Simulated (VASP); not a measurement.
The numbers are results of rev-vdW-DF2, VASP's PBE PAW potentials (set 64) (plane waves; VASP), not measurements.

A VASP calculation is set up with these files.

File KPOINTS:
```
k-points along high-symmetry lines
15
Line-mode
Reciprocal
  0.000000   0.000000   0.000000 ! GAMMA
  0.500000   0.000000   0.500000 ! X

  0.500000   0.000000   0.500000 ! X
  0.625000   0.250000   0.625000 ! U

  0.375000   0.375000   0.750000 ! K
  0.000000   0.000000   0.000000 ! GAMMA

  0.000000   0.000000   0.000000 ! GAMMA
  0.500000   0.500000   0.500000 ! L

  0.500000   0.500000   0.500000 ! L
  0.500000   0.250000   0.750000 ! W

  0.500000   0.250000   0.750000 ! W
  0.500000   0.000000   0.500000 ! X
```

File POSCAR:
```
LiCl
1.0
  0.0000000000   2.5476057403   2.5476057403
  2.5476057403   0.0000000000   2.5476057403
  2.5476057403   2.5476057403   0.0000000000
Li Cl
1 1
Direct
  0.0000000000   0.0000000000   0.0000000000
  0.5000000000   0.5000000000   0.5000000000
```

**INCAR**
```
PREC = Accurate
LORBIT = 11   # lm-projected
LASPH = T
GGA = MK
LUSE_VDW = T
LREAL = F   # projection in real space or not
PARAM1 = 0.1234568
ICHARG = 11   # fixed density
ALGO = Normal
EDIFF = 1E-7
SYSTEM = LiCl
ISMEAR = 0
SIGMA = 0.05
LWAVE = F
AGGAC = 0.0
PARAM2 = 0.7114
ENCUT = 520   # plane-wave cut-off (eV)
ZAB_VDW = -1.8867
LCHARG = F
NELM = 100   # most electronic steps
```

POTCAR, in this order: Li_sv Cl (PBE.64 set). Program: vasp_std. Read from the step before: CHGCAR.

Task: What will the output report for the number of irreducible k-points (NKPTS), largest plane-wave count, number of space-group operations, FFT grid (NGX, NGY, NGZ)?

Result: 
The number of irreducible k-points (NKPTS) is 90, the largest plane-wave count comes out as 911 and the number of space-group operations is 48. The FFT grid (NGX, NGY, NGZ) is 28 × 28 × 28.

The compound is LiCl in the rock salt structure. It was relaxed first.
